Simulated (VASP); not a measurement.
# Si2Rh2S in VASP: a series of runs, part 2 of 2

VASP 6.6.1. Earlier steps stand in the parts before.

## Step 4: Single point, PBE

File INCAR:

```
SYSTEM = Si2Rh2S
  ALGO = Fast
  EDIFF = 1E-6
  ENCUT = 520
  GGA = PE
  ISIF = 2
  ISMEAR = 1
  LASPH = .True.
  LCHARG = .False.
  LREAL = .False.
  LWAVE = .False.
  NBANDS = 30
  NELM = 100
  PREC = Accurate
  SIGMA = 0.15
```

File KPOINTS:

```
k-points
0
Gamma
  4 4 1
  0 0 0
```

File POSCAR:

```
Si2Rh2S
1.0
   -3.9079710000      0.0000000000      0.0000000000
   -0.0242610000      4.0245590000      0.0000000000
    0.0000000000      0.0000000000    -17.0380400000
S Si Rh
1 2 2
Direct
    0.2200122388      0.7580293891      0.8164082254
    0.8194638554      0.1579084814      0.7555514015
    0.7674713053      0.3284034350      0.8918778803
    0.2723416506      0.2409516173      0.9740412043
    0.7867711243      0.7262793265      0.9717481588
```

Potentials or basis: VASP PAW PBE potentials, release 64 (S, Si, Rh_pv).

On the command line:

```sh
> cat potpaw_PBE.64/S/POTCAR potpaw_PBE.64/Si/POTCAR potpaw_PBE.64/Rh_pv/POTCAR > POTCAR
> mpirun -np 1 vasp_std > vasp.out
```

OUTCAR:

```text
SYSTEM = Si2Rh2S
   EDIFF = 1E-6
   ENCUT = 520
   GGA = PE
   ISIF = 2
   ISMEAR = 1
   LASPH = .True.
   LREAL = .False.
   NELM = 100
   PREC = Accurate

 ion  position               nearest neighbor table
   1  0.220  0.758  0.816-   2 2.47   3 2.79
   2  0.819  0.158  0.756-   3 2.43   1 2.47
   3  0.767  0.328  0.892-   5 2.10   4 2.42   2 2.43   4 2.44   5 2.78   1 2.79
   4  0.272  0.241  0.974-   3 2.42   3 2.44   5 2.72   5 2.81   5 2.82   5 2.88
   5  0.787  0.726  0.972-   3 2.10   4 2.72   3 2.78   4 2.81   4 2.82   4 2.88

  LATTYP: Found a simple monoclinic cell.
 ALAT       =     3.9079710000
 B/A-ratio  =     4.3598174091
 C/A-ratio  =     1.0298520959
 COS(beta)  =    -0.0060281286

  Lattice vectors:

 A1 = (  -3.9079710000,   0.0000000000,   0.0000000000)
 A2 = (   0.0000000000,   0.0000000000, -17.0380400000)
 A3 = (   0.0242610000,  -4.0245590000,   0.0000000000)

Analysis of symmetry for initial positions (statically):
=====================================================================
 Subroutine PRICEL returns:
 Original cell was already a primitive cell.
[... 163 lines left out ...]

 E-fermi :  -1.1623     XC(G=0):  -4.6271

 val. band max:       -1.2055023011   @ k =   0.2500   0.0000   0.0000
 cond. band min:      -1.1580315405   @ k =  -0.2500   0.2500   0.0000
 fundamental gap:      0.0474707606
 Fermi energy:        -1.1623255023

 k-point     1 :       0.0000    0.0000    0.0000
  band No.  band energies     occupation
      1     -46.9237      2.00000
      2     -46.7780      2.00000
      3     -46.5383      2.00000
      4     -46.5001      2.00000
      5     -46.3690      2.00000
      6     -46.2074      2.00000
[... 319 lines left out ...]
     29       4.2535      0.00000
     30       4.4089      0.00000

------------------------ aborting loop because EDIFF is reached ----------------------------------------

  FORCE on cell =-STRESS in cart. coord.  units (eV):
  Direction    XX          YY          ZZ          XY          YZ          ZX
  --------------------------------------------------------------------------------------
  -------------------------------------------------------------------------------------
  Total       -7.8527029     -4.1729815     -0.3624945     -0.2808873     -3.3122878      0.0095312
  in kB      -46.9505287    -24.9498408     -2.1673188     -1.6793970    -19.8038385      0.0569859
  external PRESSURE =     -24.6892294 kB  Pullay stress =       0.0000000 kB

 VOLUME and BASIS-vectors are now :
 -----------------------------------------------------------------------------
  energy-cutoff  :      520.00
  volume of cell :      267.97
      direct lattice vectors                 reciprocal lattice vectors
    -3.907971000  0.000000000  0.000000000    -0.255887262 -0.001542549  0.000000000
    -0.024261000  4.024559000  0.000000000     0.000000000  0.248474429  0.000000000
     0.000000000  0.000000000-17.038040000     0.000000000  0.000000000 -0.058692197

 POSITION                                       TOTAL-FORCE (eV/Angst)
 -----------------------------------------------------------------------------------
     -0.87819      3.05073    -13.91000         0.544378      0.682263      0.955444
     -3.20627      0.63551    -12.87312        -0.430975     -0.568733     -1.211831
     -3.00722      1.32168    -15.19585         0.117175     -2.221372      1.186866
     -1.07015      0.96972    -16.59575         0.085274     -0.005735      0.357206
     -3.09230      2.92295    -16.55668        -0.315851      2.113577     -1.287685
 -----------------------------------------------------------------------------------
    total drift:                                0.000096      0.000016      0.000313

  FREE ENERGIE OF THE ION-ELECTRON SYSTEM (eV)
  ---------------------------------------------------
  free  energy   TOTEN  =       -25.7603450947 eV

  energy  without entropy=      -25.7592219778  energy(sigma->0) =      -25.75997072
```

stdout:

```text
POSCAR found type information on POSCAR S SiRh
 POSCAR found :  3 types and       5 ions
 scaLAPACK will be used
 LDA part: xc-table for (Slater+PW92), standard interpolation
 POSCAR, INCAR and KPOINTS ok, starting setup
 FFT: planning ... GRIDC
 FFT: planning ... GRID_SOFT
 FFT: planning ... GRID
 WAVECAR not read
 entering main loop
```

Wall time 71 s (1 thread of AMD EPYC 9R45 (Zen 5), shared host); peak memory 0.33 GiB.

What came out:

* Free energy: -25.7603 eV
* Largest force: 2.521 eV/Å
* Band gap on the k mesh: none (metal or under the smearing width)

Forces in eV/Å, atoms in the order of the input:
```
S    0.544  0.682  0.955
Si  -0.431 -0.569 -1.212
Si   0.117 -2.221  1.187
Rh   0.085 -0.006  0.357
Rh  -0.316  2.114 -1.288
```

Caveat: the k mesh is coarse (spacing up to 0.40 Å⁻¹), so the values aren't converged.

## Step 5: Molecular dynamics, PBE

File INCAR:

```
ALGO = Normal
ANDERSEN_PROB = 0.0
EDIFF = 1E-5
ENCUT = 520
GGA = PE
IBRION = 0
ISIF = 2
ISMEAR = 1
ISYM = 0
LASPH = True
LCHARG = False
LREAL = False
LWAVE = False
MDALGO = 1
NELM = 100
NELMIN = 4
NSW = 40
POTIM = 1.0
PREC = Accurate
RANDOM_SEED = 660429 0 0
SIGMA = 0.15
TEBEG = 300.0
TEEND = 300.0
```

File KPOINTS:

```
k-points
0
Gamma
  4 4 1
```

File POSCAR:

```
Si2Rh2S
1.0
   -3.9079710000      0.0000000000      0.0000000000
   -0.0242610000      4.0245590000      0.0000000000
    0.0000000000      0.0000000000    -17.0380400000
S Si Rh
1 2 2
Direct
    0.2432830000      0.7712920000      0.8246360000
    0.8301500000      0.1669820000      0.7679800000
    0.8092680000      0.1700160000      0.9038960000
    0.2782640000      0.2414800000      0.9716910000
    0.7592750000      0.7623700000      0.9648630000
```

On the command line:

```sh
> cat potpaw_PBE.64/S/POTCAR potpaw_PBE.64/Si/POTCAR potpaw_PBE.64/Rh_pv/POTCAR > POTCAR
> mpirun -np 1 vasp_std > vasp.out
```

Run time: 8.3 min. Hardware: 1 thread of AMD EPYC 9R45 (Zen 5), shared host; peak memory 0.42 GiB.

The path:
```tsv
step	potential energy change (eV)	largest force (eV/Å)	pressure (GPa)	volume (Å³)	temperature (K)
1	0.0000	7.0353	1.47	267.97	328
2	-0.0455	6.8618	1.39	267.97	416
3	-0.1105	6.5916	1.31	267.97	541
4	-0.1918	6.2326	1.18	267.97	698
5	-0.2856	5.8147	0.98	267.97	879
6	-0.3877	5.3416	0.83	267.97	1076
7	-0.4940	4.8414	0.62	267.97	1281
8	-0.6007	4.3243	0.44	267.97	1487
9	-0.7046	3.8085	0.22	267.97	1688
10	-0.8028	3.3042	0.05	267.97	1878
11	-0.8935	2.8233	-0.17	267.97	2053
12	-0.9753	2.3739	-0.32	267.97	2211
13	-1.0473	1.9643	-0.51	267.97	2351
14	-1.1093	1.6016	-0.62	267.97	2470
15	-1.1612	1.2941	-0.77	267.97	2571
16	-1.2035	1.0519	-0.85	267.97	2653
17	-1.2367	0.8864	-0.97	267.97	2717
18	-1.2612	0.8826	-1.02	267.97	2765
19	-1.2779	0.9014	-1.10	267.97	2797
20	-1.2874	0.9345	-1.10	267.97	2816
21	-1.2901	0.9572	-1.14	267.97	2821
22	-1.2866	1.0532	-1.14	267.97	2814
23	-1.2773	1.2913	-1.13	267.97	2796
24	-1.2626	1.5355	-1.10	267.97	2768
25	-1.2426	1.7857	-1.07	267.97	2729
26	-1.2179	2.0464	-1.00	267.97	2682
27	-1.1887	2.3101	-0.96	267.97	2625
28	-1.1556	2.5821	-0.88	267.97	2561
29	-1.1189	2.8531	-0.82	267.97	2490
30	-1.0795	3.1269	-0.73	267.97	2414
31	-1.0380	3.3907	-0.65	267.97	2334
32	-0.9955	3.6472	-0.57	267.97	2252
33	-0.9532	3.8843	-0.50	267.97	2170
34	-0.9121	4.0986	-0.43	267.97	2091
35	-0.8733	4.2831	-0.37	267.97	2016
36	-0.8381	4.4332	-0.33	267.97	1948
37	-0.8075	4.5418	-0.29	267.97	1889
38	-0.7823	4.6077	-0.26	267.97	1840
39	-0.7629	4.6225	-0.25	267.97	1803
40	-0.7499	4.5925	-0.27	267.97	1777
```

Caveat: the k mesh is coarse (spacing up to 0.40 Å⁻¹), so the values aren't converged.
